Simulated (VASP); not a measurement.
# B5W2: structure and properties in VASP, part 3 of 4

What structure does B5W2 take at this level, and what are its properties? The start is a cell from a database of measured crystal structures.

VASP 6.6.1; r2SCAN; plane waves and PAW (B, W).

Still holding for the runs below: This run has no spin polarisation. Its electron count is odd, so without a moment it is a metal by construction.

So far. Step 3 (Second relaxation): It ends with a largest force of 0.004 eV/Å and a pressure of -0.01 GPa. The volume moved by only 0.11 %, so the volume is settled. Step 4 (Density, ELF and potential (r2SCAN)): In this run the pressure is 0.00 GPa, small enough to go on. The relaxed cell has a = 3.083, c = 21.216 Å (conventional setting).

## (5) Bands along the symmetry lines (r2SCAN)

Levels along the symmetry lines show where the bands peak and cross; KPOINTS_OPT computes them in the converged potential.

Input file INCAR:

```
SYSTEM = B5W2
PREC = Accurate
ENCUT = 420
EDIFF = 1E-06
NELM = 100
ISMEAR = 0
SIGMA = 0.05
LREAL = .FALSE.
ALGO = Normal
METAGGA = R2SCAN
LASPH = .TRUE.
NBANDS = 31
LORBIT = 11
LWAVE = .FALSE.
LCHARG = .FALSE.
KPAR = 4
```

Input file POSCAR:

```
B5W2
1.0
    3.0833744089      0.0000000000      0.0000000000
   -1.5416872044     -2.6702805674      0.0000000000
    0.0000000000      1.7801870450     -7.0720760829
B W
5 2
Direct
    0.8148668588      0.6297337176      0.4446005764
    0.1851331412      0.3702662824      0.5553994236
    0.6688558532      0.3377117066      0.0065675598
    0.3311441468      0.6622882934      0.9934324402
    0.5000000000      0.0000000000      0.5000000000
    0.9236524967      0.8473049936      0.7709574903
    0.0763475033      0.1526950064      0.2290425097
```

Input file KPOINTS:

```
Automatic mesh
0
Gamma
7 7 7
0 0 0
```

Input file KPOINTS_OPT:

```
Line mode
12
Line-mode
Reciprocal
  0.00000000   0.00000000   0.00000000 GAMMA
  0.50000000   0.00000000   0.00000000 L

  0.50000000   0.00000000   0.00000000 L
  0.32277279   0.35445442  -0.17722721 B1

  0.32277279   0.32277279   0.17722721 B
  0.00000000   0.00000000   0.50000000 Z

  0.00000000   0.00000000   0.50000000 Z
  0.00000000   0.00000000   0.00000000 GAMMA

  0.00000000   0.00000000   0.00000000 GAMMA
  0.33861360   0.33861360  -0.33861360 X

  0.32277279   0.33861360   0.00000000 Q
  0.00000000   0.50000000   0.00000000 F

  0.00000000   0.50000000   0.00000000 F
  0.00000000   0.48415919   0.17722721 P1

  0.00000000   0.48415919   0.17722721 P1
  0.00000000   0.00000000   0.50000000 Z

  0.50000000   0.00000000   0.00000000 L
  0.48415919   0.00000000   0.33861360 P
```

Potentials, in the order of the species: B and W (PBE family, release 64).

On the command line:

```console
> mpirun -np 4 vasp_std
```

The program printed:

```text
[... set-up lines as in an earlier step ...]
 entering main loop
       N       E                     dE             d eps       ncg     rms          rms(c)
DAV:   1    -0.291537338658E+02   -0.29154E+02   -0.10821E+04  2728   0.693E+02
DAV:   2    -0.140815762900E+03   -0.11166E+03   -0.10412E+03  3212   0.192E+02
DAV:   3    -0.145118956308E+03   -0.43032E+01   -0.41592E+01  3512   0.313E+01
DAV:   4    -0.145157573027E+03   -0.38617E-01   -0.38513E-01  3211   0.306E+00
DAV:   5    -0.145157936954E+03   -0.36393E-03   -0.36372E-03  3477   0.239E-01    0.410E+01
DAV:   6    -0.138112225222E+03    0.70457E+01   -0.27218E+01  3760   0.205E+01    0.112E+01
DAV:   7    -0.137782449357E+03    0.32978E+00   -0.34381E+00  3401   0.119E+01    0.136E+01
DAV:   8    -0.137637945362E+03    0.14450E+00   -0.38673E-01  3341   0.309E+00    0.407E+00
DAV:   9    -0.137638235924E+03   -0.29056E-03   -0.47056E-02  3431   0.120E+00    0.667E-01
DAV:  10    -0.137638751548E+03   -0.51562E-03   -0.46088E-03  3149   0.336E-01    0.234E-01
DAV:  11    -0.137638305282E+03    0.44627E-03   -0.35677E-04  3331   0.983E-02    0.246E-01
DAV:  12    -0.137638316435E+03   -0.11152E-04   -0.46029E-05  3212   0.376E-02    0.115E-02
DAV:  13    -0.137638314191E+03    0.22437E-05   -0.33735E-06  3457   0.107E-02    0.474E-02
DAV:  14    -0.137638315159E+03   -0.96754E-06   -0.22741E-06  3080   0.798E-03
   1 F= -.13763832E+03 E0= -.13763691E+03  d E =-.281628E-02
 Start KPOINTS_OPT (optional k-point list driver)
k-point batch [1-44\108]
       N       E                     dE             ncg
DAV:   1     0.855509654577E+04   -0.16481E+05     2728
DAV:   2     0.357918538214E+04   -0.49759E+04     3171
DAV:   3     0.338747960199E+04   -0.19171E+03     3510
DAV:   4     0.338615665570E+04   -0.13229E+01     3139
DAV:   5     0.338614570844E+04   -0.10947E-01     3447
DAV:   6     0.338614553479E+04   -0.17365E-03     3231
DAV:   7     0.338614553105E+04   -0.37447E-05     3098
DAV:   8     0.338614553092E+04   -0.12669E-06     2235
[...]
k-point batch [89-108\108]
       N       E                     dE             ncg
DAV:   1     0.265529211371E+05   -0.98243E+04     1240
DAV:   2     0.243722967889E+05   -0.21806E+04     1415
DAV:   3     0.242898726240E+05   -0.82424E+02     1617
DAV:   4     0.242892711360E+05   -0.60149E+00     1444
DAV:   5     0.242892659612E+05   -0.51748E-02     1577
DAV:   6     0.242892658740E+05   -0.87229E-04     1484
DAV:   7     0.242892658719E+05   -0.20867E-05     1387
DAV:   8     0.242892658718E+05   -0.68118E-07     1096
```

Elapsed: 58 s, on 4 MPI ranks of Intel Xeon 6975P-C (Granite Rapids), shared host; peak memory 0.9 GiB; 3 min of CPU time.

Parts of OUTCAR (step 5):

```text
   k-points           NKPTS =     44   k-points in BZ     NKDIM =     44   number of bands    NBANDS=     31

   NELECT =      27.0000    total number of electrons

 E-fermi :  10.2392

 k-point     1 :       0.0000    0.0000    0.0000
  band No.  band energies     occupation
    ...
     12       8.0241      2.00000
     13       8.0241      2.00000
     14       8.2007      2.00000
     15       9.5635      2.00000
     16       9.5635      2.00000
     17      10.9635      0.00000
     18      10.9635      0.00000
     19      12.5870      0.00000
     20      12.8071      0.00000
     21      12.8072      0.00000
    ...

  Total        0.0010767      0.0010767     -0.0099098     -0.0000000      0.0000000      0.0000000
  in kB        0.0296252      0.0296252     -0.2726761     -0.0000000      0.0000000      0.0000000
  external PRESSURE =      -0.0711419 kB  Pullay stress =       0.0000000 kB

 POSITION                                       TOTAL-FORCE (eV/Angst)
 -----------------------------------------------------------------------------------
      1.54169     -0.89009     -3.14425         0.000000      0.000000     -0.004557
      0.00000      0.00000     -3.92783        -0.000000     -0.000000      0.004557
      1.54169     -0.89009     -0.04645         0.000000      0.000000     -0.001534
      0.00000      0.00000     -7.02563        -0.000000     -0.000000      0.001534
      1.54169      0.89009     -3.53604        -0.000000      0.000000      0.000000
      1.54169     -0.89009     -5.45227         0.000000      0.000000     -0.001223
      0.00000      0.00000     -1.61981        -0.000000     -0.000000      0.001223
 -----------------------------------------------------------------------------------
    total drift:                                0.000000      0.000000      0.000000

  FREE ENERGIE OF THE ION-ELECTRON SYSTEM (eV)
  ---------------------------------------------------
  free  energy   TOTEN  =      -137.6383151586 eV

  energy  without entropy=     -137.6354988802  energy(sigma->0) =     -137.63690702

[... 8 parts as in an earlier step ...]

[... 8 further parts left out ...]
```

Spin-orbit coupling is off here; with elements this heavy it splits and shifts levels by tenths of an eV or more. The cell is typed on its shortest vectors, so the axes of tensors and the coordinates of k-points follow the printed cell and not the standard setting.

Numbers from this step:

```yaml
electronic_steps: 14
bands: 31
pressure: -0.007114 GPa
```

Electronic bands along the path, in eV, zero at the Fermi level; # counts the bands kept:

```csv
point,#7,#8,#9,#10,#11,#12,#13,#14
Γ,-3.73,-3.73,-2.21,-2.21,-2.04,-0.68,-0.68,0.72
0.45 of the way,-4.87,-3.56,-1.99,-1.47,-1.01,0.72,0.95,1.23
L,-5.30,-4.66,-1.48,0.38,0.80,1.32,1.83,2.15
0.55 of the way,-5.40,-4.69,-0.51,-0.05,0.09,1.53,1.82,2.51
B1,-5.37,-5.04,-1.25,-0.19,0.87,1.02,2.04,3.48
jump to B,-5.37,-5.04,-1.25,-0.19,0.87,1.02,2.04,3.48
0.45 of the way,-4.97,-3.45,-2.13,-2.09,0.16,0.95,1.30,1.85
Z,-3.36,-3.36,-2.58,-2.27,-2.27,-0.29,-0.29,0.22
0.55 of the way,-3.74,-3.74,-2.26,-1.62,-1.62,-1.40,-1.40,1.33
Γ,-3.73,-3.73,-2.21,-2.21,-2.04,-0.68,-0.68,0.72
0.45 of the way,-4.25,-3.84,-2.19,-1.79,0.19,0.44,1.56,2.06
X,-5.24,-5.18,-1.22,0.19,0.31,1.15,2.20,3.02
jump to Q,-5.24,-5.18,-1.22,0.19,0.31,1.15,2.20,3.02
0.45 of the way,-5.61,-3.69,-3.16,0.81,0.86,1.77,2.01,2.91
F,-5.84,-4.87,-1.56,0.20,0.61,1.84,2.03,2.15
0.45 of the way,-5.81,-4.86,-1.50,-0.09,0.92,1.83,2.04,2.08
P1,-5.71,-4.81,-1.27,-0.57,1.41,1.79,1.95,2.04
0.45 of the way,-4.76,-4.25,-1.45,-0.83,-0.59,-0.26,0.52,1.36
Z,-3.36,-3.36,-2.58,-2.27,-2.27,-0.29,-0.29,0.22
jump to L,-5.30,-4.66,-1.48,0.38,0.80,1.32,1.83,2.15
0.45 of the way,-5.42,-4.71,-1.28,-0.41,1.42,1.61,1.87,2.20
P,-5.71,-4.81,-1.27,-0.57,1.41,1.79,1.95,2.04
```

Of the projections kept (B, W), the largest for each band there; the rest of the weight can lie on other orbitals:

```csv
point,#7,#8,#9,#10,#11,#12,#13,#14
Γ,B 0.63,B 0.63,W 0.90,W 0.90,W 0.78,W 0.70,W 0.70,W 0.69
L,W 0.60,W 0.70,B 0.68,W 0.69,W 0.91,W 0.51,W 0.97,W 0.99
B1,W 0.71,W 0.70,W 0.85,W 0.82,W 0.88,W 0.82,W 0.85,W 0.80
B,W 0.71,W 0.70,W 0.85,W 0.82,W 0.88,W 0.82,W 0.85,W 0.80
Z,B 0.88,B 0.88,W 0.55,W 0.95,W 0.95,W 0.90,W 0.90,W 0.58
Γ,B 0.63,B 0.63,W 0.90,W 0.90,W 0.78,W 0.70,W 0.70,W 0.69
```

There is no gap at this level.

## (6) Density of states (r2SCAN)

A density of states needs more k-points than a total energy; ISMEAR = -5 takes tetrahedra, and LORBIT projects the states on the PAW spheres. The mesh is finer than in the run before.

INCAR: that of step 5 with these lines changed.

```diff
@@ -5,3 +5,3 @@
 NELM = 100
-ISMEAR = 0
+ISMEAR = -5
 SIGMA = 0.05
@@ -16 +16,2 @@
 KPAR = 4
+NEDOS = 2001
```

POSCAR is that of step 5.

Input file KPOINTS:

```
Automatic mesh
0
Gamma
11 11 11
0 0 0
```

On the command line:

```console
> mpirun -np 4 vasp_std
```

The program printed:

```text
[... set-up lines as in an earlier step ...]
 entering main loop
       N       E                     dE             d eps       ncg     rms          rms(c)
DAV:   1    -0.275727751077E+02   -0.27573E+02   -0.10596E+04  9052   0.689E+02
DAV:   2    -0.140767339676E+03   -0.11319E+03   -0.10527E+03 10599   0.192E+02
DAV:   3    -0.145186853195E+03   -0.44195E+01   -0.42974E+01 11750   0.319E+01
DAV:   4    -0.145224970620E+03   -0.38117E-01   -0.38082E-01 10576   0.303E+00
DAV:   5    -0.145225319011E+03   -0.34839E-03   -0.34906E-03 11790   0.238E-01    0.410E+01
DAV:   6    -0.137999957466E+03    0.72254E+01   -0.26235E+01 12523   0.204E+01    0.112E+01
DAV:   7    -0.137770709489E+03    0.22925E+00   -0.36346E+00 11406   0.117E+01    0.136E+01
DAV:   8    -0.137580760322E+03    0.18995E+00   -0.51704E-01 11597   0.343E+00    0.384E+00
DAV:   9    -0.137590123154E+03   -0.93628E-02   -0.49161E-02 11142   0.127E+00    0.596E-01
DAV:  10    -0.137589762174E+03    0.36098E-03   -0.23252E-03 10969   0.231E-01    0.312E-01
DAV:  11    -0.137589443824E+03    0.31835E-03   -0.22547E-04 11587   0.841E-02    0.236E-01
DAV:  12    -0.137589446572E+03   -0.27481E-05   -0.36403E-05 10854   0.395E-02    0.536E-02
DAV:  13    -0.137589441939E+03    0.46333E-05   -0.27948E-06 10809   0.898E-03    0.465E-02
DAV:  14    -0.137589442442E+03   -0.50308E-06   -0.15961E-06  9912   0.664E-03
   1 F= -.13758944E+03 E0= -.13758944E+03  d E =0.000000E+00
 -----------------------------------------------------------------------------
|                                                                             |
|           W    W    AA    RRRRR   N    N  II  N    N   GGGG   !!!           |
|           W    W   A  A   R    R  NN   N  II  NN   N  G    G  !!!           |
|           W    W  A    A  R    R  N N  N  II  N N  N  G       !!!           |
|           W WW W  AAAAAA  RRRRR   N  N N  II  N  N N  G  GGG   !            |
|           WW  WW  A    A  R   R   N   NN  II  N   NN  G    G                |
|           W    W  A    A  R    R  N    N  II  N    N   GGGG   !!!           |
|                                                                             |
|     Tetrahedron method does not include variations of the Fermi             |
|     occupations, so forces and stress will be inaccurate. We suggest        |
|     using a different smearing scheme ISMEAR = 1 or 2 for metals in         |
|     relaxations.                                                            |
|                                                                             |
 -----------------------------------------------------------------------------
```

Run time: 87 s. Hardware: 4 MPI ranks; peak memory 1.1 GiB; 4.6 min of CPU time.

From OUTCAR (step 6):

```text
   k-points           NKPTS =    146   k-points in BZ     NKDIM =    146   number of bands    NBANDS=     31

   NELECT =      27.0000    total number of electrons

 E-fermi :  10.2248

 k-point     1 :       0.0000    0.0000    0.0000
  band No.  band energies     occupation
    ...
     12       8.0118      2.00000
     13       8.0118      2.00000
     14       8.1967      2.00000
     15       9.5575      2.00000
     16       9.5575      2.00000
     17      10.9470      0.00000
     18      10.9471      0.00000
     19      12.5928      0.00000
     20      12.8033      0.00000
     21      12.8033      0.00000
    ...

  Total        0.0902519      0.0902519      0.2551239     -0.0000000     -0.0000000     -0.0000000
  in kB        2.4833426      2.4833426      7.0199126     -0.0000000     -0.0000000     -0.0000000
  external PRESSURE =       3.9955326 kB  Pullay stress =       0.0000000 kB

 POSITION                                       TOTAL-FORCE (eV/Angst)
 -----------------------------------------------------------------------------------
      1.54169     -0.89009     -3.14425         0.000000      0.000000     -0.001055
      0.00000      0.00000     -3.92783        -0.000000     -0.000000      0.001055
      1.54169     -0.89009     -0.04645        -0.000000     -0.000000      0.024925
      0.00000      0.00000     -7.02563         0.000000      0.000000     -0.024925
      1.54169      0.89009     -3.53604        -0.000000     -0.000000     -0.000000
      1.54169     -0.89009     -5.45227        -0.000000     -0.000000      0.122043
      0.00000      0.00000     -1.61981         0.000000      0.000000     -0.122043
 -----------------------------------------------------------------------------------
    total drift:                                0.000000      0.000000      0.000000

  FREE ENERGIE OF THE ION-ELECTRON SYSTEM (eV)
  ---------------------------------------------------
  free  energy   TOTEN  =      -137.5894424421 eV

  energy  without entropy=     -137.5894424421  energy(sigma->0) =     -137.58944244

[... 6 parts as in an earlier step ...]

[... 10 further parts left out ...]
```

On this mesh force components of up to 0.12 eV/Å appear, so the relaxed positions are not converged with the sampling. With tetrahedra the forces and stress of a metal are not exact derivatives of the energy.

Numbers from this step:

```
irreducible k points   : 146
free energy (TOTEN)    : -137.5894 eV
Fermi energy           : 10.22 eV
pressure               : 0.3996 GPa
DOS at the Fermi level : 2.182 states/eV/cell
```

The density of states has structure finer than the step of the table below, so its rows give means over 0.5 eV, whole bins alone (the curve runs from -12.0 to 5.46 eV). Peaks (eV: height): total -6.50: 4.23, -5.91: 6.16, -5.40: 4.96, 1.59: 4.27; W d -5.91: 2.75, -5.40: 2.16, -1.25: 1.51, 1.59: 2.90; B p -7.23: 1.06, -6.50: 1.40, -5.91: 1.56, -5.40: 1.22; B s -11.53: 0.312, -10.65: 0.421, 2.10: 0.240, 4.88: 0.338; W p -6.50: 0.361, -5.91: 0.526, -5.40: 0.467, -4.53: 0.175.

States under -12.0 eV and over 5.5 eV are left out. The density of states by energy, zero at the Fermi level; means over each step; values in states/eV/cell:

```csv
energy (eV),total,W d,B p,B s,W p,W s
-11.5,0.875,0.100,0.229,0.235,0.0486,0.0478
-11.0,1.45,0.197,0.400,0.321,0.0715,0.113
-10.5,1.81,0.263,0.507,0.364,0.0948,0.141
-10.0,1.55,0.262,0.441,0.273,0.0816,0.124
-9.5,1.45,0.247,0.531,0.178,0.0573,0.0905
-9.0,1.38,0.232,0.572,0.0898,0.0558,0.0994
-8.5,2.05,0.407,0.720,0.161,0.117,0.159
-8.0,1.78,0.389,0.601,0.128,0.111,0.122
-7.5,1.66,0.419,0.557,0.0814,0.118,0.0925
-7.0,2.88,0.839,0.951,0.0881,0.238,0.109
-6.5,3.23,1.08,1.06,0.0646,0.266,0.0442
-6.0,3.70,1.53,1.04,0.0631,0.299,0.0262
-5.5,3.47,1.53,0.901,0.0412,0.274,0.0166
-5.0,1.78,0.937,0.414,0.0232,0.0609,0.00633
-4.5,2.09,1.10,0.411,0.0254,0.131,0.0130
-4.0,1.72,1.00,0.320,0.0182,0.0558,0.00825
-3.5,0.989,0.584,0.198,0.0102,0.0161,0.00369
-3.0,0.353,0.198,0.0803,0.00408,0.00423,0.00124
-2.5,1.15,0.741,0.192,0.00942,0.0113,0.00507
-2.0,1.47,0.932,0.246,0.0178,0.0155,0.00940
-1.5,2.19,1.32,0.339,0.0891,0.0319,0.0218
-1.0,2.02,1.15,0.339,0.102,0.0315,0.0185
-0.5,1.99,1.13,0.324,0.113,0.0380,0.0174
0.0,2.17,1.25,0.321,0.144,0.0449,0.0200
0.5,2.35,1.42,0.330,0.137,0.0505,0.0207
1.0,2.93,1.85,0.397,0.151,0.0545,0.0245
1.5,3.59,2.39,0.432,0.179,0.0603,0.0375
2.0,3.65,2.32,0.493,0.199,0.0664,0.0565
2.5,2.96,1.74,0.480,0.158,0.0696,0.0624
3.0,2.83,1.32,0.576,0.206,0.0666,0.117
3.5,2.85,1.21,0.593,0.230,0.0668,0.178
4.0,2.44,0.943,0.483,0.222,0.0655,0.223
4.5,2.42,0.858,0.509,0.244,0.0706,0.214
5.0,3.28,1.06,0.835,0.293,0.109,0.246
```

Force by atom:

```csv
atom,x (eV/Å),y (eV/Å),z (eV/Å),size
B1,0.000,0.000,-0.001,0.001
B2,0.000,0.000,0.001,0.001
B3,0.000,0.000,0.025,0.025
B4,0.000,0.000,-0.025,0.025
B5,0.000,0.000,0.000,0.000
W6,0.000,0.000,0.122,0.122
W7,0.000,0.000,-0.122,0.122
```

The finer mesh and the other smearing move the Fermi level by -0.01 eV from the 7×7×7 run, a small shift, which tests the Fermi level alone. Of the states within 0.3 eV of the Fermi level, the largest shares in the PAW spheres are W d 58 %, B p 15 % and B s 7 %. The rest lies in smaller channels or between the spheres.

[end of part 3 of 4]

[Lines on the potential files, build, host, timing and source positions are cut from VASP's logs without a mark.]

[Logs are printed without paths, hosts, clocks, repeated set-up lines and the standing remarks that a program may print on its own settings, such as how far it seeks lower states.]

[Hosts, paths, dates, database ids (printed as entryN), source tags and the programs' standing remarks are cut or masked in the printed files.]

[A measured line is paired with the nearest computed mode of its activity, which favours agreement.]

[In band tables of VASP the shares of atoms and orbitals are scaled to a sum of 1 inside the atoms' spheres.]
